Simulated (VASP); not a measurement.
# 2H-MoTe2 monolayer and its bilayer, part 2 of 2

Aim: relax 2H-MoTe2 monolayer, place its levels against the vacuum, then find how two sheets stack and bind.

VASP 6.6.1, plane waves and PAW; the level of theory is named at each step.

So far. Step 12 (A rigid stacking): Energy at zero smearing: -38.75472 eV.

## (13) Relaxing the bilayer

The lowest stacking relaxes at the monolayer's lattice.

File INCAR:

```
SYSTEM = Te2Mo
PREC = Normal
ENCUT = 350
EDIFF = 1E-06
NELM = 120
ISMEAR = 0
SIGMA = 0.03
LREAL = .FALSE.
ALGO = Fast
GGA = PE
IVDW = 12
NBANDS = 24
LASPH = .TRUE.
LORBIT = 11
LWAVE = .FALSE.
LCHARG = .FALSE.
KPAR = 4
IBRION = 2
NSW = 50
ISIF = 2
EDIFFG = -0.015
POTIM = 0.4
MAXMIX = 40
IDIPOL = 3
LDIPOL = .TRUE.
DIPOL = 0.5 0.5 0.5
```

File POSCAR:

```
Te2Mo
1.0
    3.4973337260      0.0000000000      0.0000000000
   -1.7486668630      3.0287798522      0.0000000000
    0.0000000000      0.0000000000     27.3602129336
Mo Te
2 4
Direct
    0.3333333300      0.6666666700      0.3770092500
    0.6666666700      0.3333333300      0.6229907500
    0.6666666700      0.3333333300      0.3106701000
    0.6666666700      0.3333333300      0.4433483900
    0.3333333300      0.6666666700      0.5566516100
    0.3333333300      0.6666666700      0.6893299000
```

File KPOINTS:

```
Automatic mesh
0
Gamma
12 12 1
0 0 0
```

PAW data sets: Mo and Te (PBE family, release 64).

Run with:

```
mpirun -np 4 vasp_std
```

The job ended after 66 s (4 MPI ranks of AMD EPYC 9R45, shared host; peak memory 0.88 GiB).

The steps of the relaxation:

| step | energy less that of the first step (eV) | largest force (eV/Å) |
| --- | --- | --- |
| 1 | 0.0000 | 0.0758 |
| 2 | -0.0005 | 0.0516 |
| 3 | -0.0007 | 0.0417 |
| 4 | -0.0008 | 0.0578 |
| 5 | -0.0011 | 0.0462 |
| 6 | -0.0014 | 0.0670 |
| 7 | -0.0014 | 0.1313 |
| 8 | -0.0015 | 0.1124 |
| 9 | -0.0016 | 0.1089 |
| 10 | -0.0019 | 0.1062 |
| 11 | -0.0024 | 0.0975 |
| 12 | -0.0034 | 0.0801 |
| 13 | -0.0046 | 0.0456 |
| 14 | -0.0044 | 0.0226 |
| 15 | -0.0049 | 0.0145 |

The atoms that moved most (Å):

```
atom     dx     dy      dz  length
 Te5  0.000  0.000   0.057   0.057
 Te4  0.000  0.000  -0.057   0.057
 Mo1  0.000  0.000  -0.057   0.057
 Mo2  0.000  0.000   0.057   0.057
 Te3  0.000  0.000  -0.056   0.056
 Te6  0.000  0.000   0.056   0.056
```

The relaxed structure:

```cif
data_structure
_symmetry_space_group_name_H-M 'P 1'
_symmetry_Int_Tables_number 1
_cell_length_a 3.4973
_cell_length_b 3.4973
_cell_length_c 27.3602
_cell_angle_alpha 90.000
_cell_angle_beta 90.000
_cell_angle_gamma 120.000
_cell_volume 289.82
loop_
_atom_site_label
_atom_site_type_symbol
_atom_site_fract_x
_atom_site_fract_y
_atom_site_fract_z
_atom_site_occupancy
Mo1 Mo 0.33333 0.66667 0.37493 1
Mo2 Mo 0.66667 0.33333 0.62507 1
Te3 Te 0.66667 0.33333 0.30862 1
Te4 Te 0.66667 0.33333 0.44126 1
Te5 Te 0.33333 0.66667 0.55874 1
Te6 Te 0.33333 0.66667 0.69138 1
```

This step gave:

- electronic cycles: 146
- free energy (TOTEN): -38.84 eV
- Fermi energy: 1.470 eV
- dipole moment: 0, 0, 0 e·Å
- gap on the k-mesh: 0.8707 eV
- least direct gap on the k-mesh: 1.135 eV

The run ended after 15 ionic steps, 0.005 eV below its first step, once the forces on the free atoms met EDIFFG = -0.015.

## (14) Levels and bands of the bilayer

The same static run as for one sheet shows what the neighbour does to the levels.

Edit INCAR of step 13 so:

```diff
@@ -17,8 +17,2 @@
 KPAR = 4
-IBRION = 2
-NSW = 50
-ISIF = 2
-EDIFFG = -0.015
-POTIM = 0.4
-MAXMIX = 40
 IDIPOL = 3
@@ -26 +20,4 @@
 DIPOL = 0.5 0.5 0.5
+LVHAR = .TRUE.
+LVACPOTAV = .TRUE.
+NEDOS = 1500
```

File POSCAR:

```
Te2Mo
1.0
    3.4973337260      0.0000000000      0.0000000000
   -1.7486668630      3.0287798522      0.0000000000
    0.0000000000      0.0000000000     27.3602129336
Mo Te
2 4
Direct
    0.3333333300      0.6666666700      0.3749282639
    0.6666666700      0.3333333300      0.6250717361
    0.6666666700      0.3333333300      0.3086207079
    0.6666666700      0.3333333300      0.4412626039
    0.3333333300      0.6666666700      0.5587373961
    0.3333333300      0.6666666700      0.6913792921
```

KPOINTS is that of step 13.

File KPOINTS_OPT:

```
Line mode
14
Line-mode
Reciprocal
  0.00000000   0.00000000   0.00000000 GAMMA
  0.50000000   0.00000000   0.00000000 M

  0.50000000   0.00000000   0.00000000 M
  0.33333333   0.33333333   0.00000000 K

  0.33333333   0.33333333   0.00000000 K
  0.00000000   0.00000000   0.00000000 GAMMA
```

Run with:

```
mpirun -np 4 vasp_std
```

Wall time 16 s (4 MPI ranks); peak memory 0.98 GiB; 64 s of CPU time.

Numbers from this step:

- electronic cycles: 23
- Fermi energy: 1.473 eV
- least gap on mesh and path: 0.8291 eV
- least direct gap on mesh and path: 1.135 eV
- vacuum levels: 6.011, 6.011 eV
- ionisation potentials of the upper and lower face: 4.668, 4.668 eV
- electron affinities of the upper and lower face: 3.839, 3.839 eV

The electronic bands at the labelled points (eV, zero at the valence-band top; v1 is the highest filled band, c1 the lowest empty one):

```
          point     v4     v3     v2     v1    c1    c2    c3    c4
              Γ  -0.99  -0.99  -0.90   0.00  2.98  2.98  3.10  3.11
0.54 of the way  -1.12  -1.07  -1.01  -0.99  1.21  1.49  1.84  2.05
              M  -1.00  -0.98  -0.49  -0.29  1.30  1.34  1.52  1.74
0.54 of the way  -1.98  -1.77  -0.44  -0.28  1.23  1.31  1.75  1.96
              K  -1.94  -1.94  -0.28  -0.12  1.02  1.02  1.30  1.89
0.54 of the way  -1.05  -0.91  -0.83  -0.70  1.03  1.40  1.69  1.76
              Γ  -0.99  -0.99  -0.90   0.00  2.98  2.98  3.10  3.11
```

Of the projections kept (Mo, Te), the largest for each band there; the rest of the weight can lie on other orbitals:

| point | v4 | v3 | v2 | v1 | c1 | c2 | c3 | c4 |
| --- | --- | --- | --- | --- | --- | --- | --- | --- |
| Γ | Mo 0.80 | Mo 0.80 | Mo 0.86 | Mo 0.64 | Te 0.73 | Te 0.73 | Te 0.76 | Te 0.76 |
| M | Mo 0.71 | Mo 0.78 | Te 0.76 | Te 0.73 | Mo 0.95 | Mo 0.93 | Mo 0.93 | Mo 0.92 |
| K | Te 0.52 | Te 0.52 | Mo 0.90 | Mo 0.88 | Mo 0.94 | Mo 0.94 | Mo 0.79 | Mo 0.77 |
| Γ | Mo 0.80 | Mo 0.80 | Mo 0.86 | Mo 0.64 | Te 0.73 | Te 0.73 | Te 0.76 | Te 0.75 |

The planar average of the electrostatic potential oscillates, so the rows of the table below give means over windows of 1 Å about each position, cut where the curve ends. Its maxima inside the range that stand out by 2 % of the span (Å: eV): 9.4: -3.95, 11.1: -3.98, 13.7: 3.12, 16.3: -3.98, 17.9: -3.95. Its minima: 8.5: -19.1, 10.2: -6.33, 12.1: -19.1, 15.3: -19.1, 17.2: -6.33, 18.9: -19.1.

Zero at the Fermi level. Table of planar average of the electrostatic potential by height; means over each step:

height (Å), planar average of the electrostatic potential (eV) and a bar from the least value:
```
        0        4.5 ##############################
        1        4.5 ##############################
        2        4.5 ##############################
        3        4.5 ##############################
        4        4.5 ##############################
        5        4.5 ##############################
        6        4.4 ##############################
        7        2.9 ############################
        8      -11.7 #######
        9      -11.2 ########
       10       -5.5 ################
       11       -5.6 ################
       12      -16.5 
       13       -2.6 ####################
       14        1.6 ##########################
       15      -14.3 ###
       16       -9.0 ###########
       17       -5.7 ###############
       18       -6.7 ##############
       19      -16.2 
       20       -0.2 #######################
       21        4.3 ##############################
       22        4.5 ##############################
       23        4.5 ##############################
       24        4.5 ##############################
       25        4.5 ##############################
       26        4.5 ##############################
       27        4.5 ##############################
```

Density of states in the PAW spheres, an atom over height of the layer and energy from the Fermi level.

Ten even steps from '0' (0.00 states/eV) to '9' (1.59 states/eV), each cell a mean:
```
000000
000000
051150
292292
281182
393393
383383
252252
262262
342243
352253
232232
121121
232232
233332
011110
000000
000000
000000
000000
000000
000000
```
Columns: height of the layer (Å) from 8.4 to 18.9 (not evenly spaced); rows upwards: energy from the Fermi level (eV) from -7.9 to 0.5.

The map of layer states is cut here 0.5 eV above the Fermi level, so it leaves out the states above that.

The vacuum level lies 4.67 eV above the highest filled level at the upper face; both faces agree, as the slab has next to no dipole.

The program found no field-free point at its default tolerance, but its printed level agrees with the flat part of the planar average.

## (15) Derived quantities

This step: monolayer and bilayer, PBE + D3(BJ); plane waves and PAW (VASP 6.6.1).

Derived from the runs above.

This step gave:

| Quantity | Value |
| --- | --- |
| polarisability per area of the slab or monolayer | 0.5023 Å |
| gap with spin orbit | 1.058 eV |
| binding energy | -37.17 meV/Å² |
| interlayer gap | 3.214 Å |
| bilayer gap | 0.8291 eV |
| bilayer level below vacuum | 4.668 eV |
| lattice a | 3.497 Å |
| lattice b | 3.497 Å |
| thickness | 3.630 Å |
| monolayer gap | 1.192 eV |
| ionisation potential at the upper face | 4.836 eV |

VASP counts both for electrons: a positive EFIELD is a field along -c, and a positive dipole, in electrons times A, points along -c. Field, by row:

```
EFIELD (eV/Å)  dipole along z of the monolayer (e Å)  energy change of the monolayer (eV)
         -0.1                               -0.03696                            -0.001851
            0                                      0                                    0
          0.1                                0.03695                            -0.001851
```

Rigid sheets, 3.1 Å apart. Stackings, by row:

| stacking | energy above the lowest (meV/Å²) |
| --- | --- |
| turned by 180 degrees, shift 0.00 0.00 | 0 |
| same orientation, shift 0.33 0.67 | 1.838 |
| turned by 180 degrees, shift 0.67 0.33 | 7.549 |
| turned by 180 degrees, shift 0.33 0.67 | 54.83 |
| same orientation, shift 0.00 0.00 | 60.66 |

The polarisability is the slope of the dipole against the field, as a volume for each unit of area.

## (16) Outcome

```yaml
lattice_a: 3.50 Å
monolayer_gap: 1.19 eV
gap_with_spin_orbit: 1.06 eV
binding_energy: -37.2 meV/Å²
interlayer_gap: 3.21 Å
bilayer_gap: 0.829 eV
polarisability_per_area_of_the_slab_or_monolayer: 0.502 Å
```

In words: The monolayer relaxes to a = 3.497 Å and has a gap of 1.19 eV (1.06 eV with spin-orbit coupling). The ionisation potential is 4.84 eV at both faces. Of 5 rigid stackings the lowest has the upper sheet turned by 180 degrees and shifted by (0.00, 0.00) in cell vectors, and the highest lies 60.7 meV/Å² above it. Relaxed, the sheets lie 3.21 Å apart and bind by 37.2 meV/Å². The second sheet narrows the gap, to 0.83 eV. All runs are without spin polarisation. The bilayer keeps the monolayer's lattice, and only high-symmetry stackings were tried. Semilocal gaps are too small. Levels against the vacuum, binding and the bilayer's gap are without spin-orbit coupling.

[Lines on the potential files, build, host, timing and source positions are cut from VASP's logs without a mark.]

[Logs are printed without paths, hosts, clocks, repeated set-up lines and the standing remarks that a program may print on its own settings, such as how far it seeks lower states.]

[Hosts, paths, dates, database ids (printed as entryN), source tags and the programs' standing remarks are cut or masked in the printed files.]

[Runs that stopped without an error message from VASP are left out.]

[In band tables of VASP the shares of atoms and orbitals are scaled to a sum of 1 inside the atoms' spheres.]
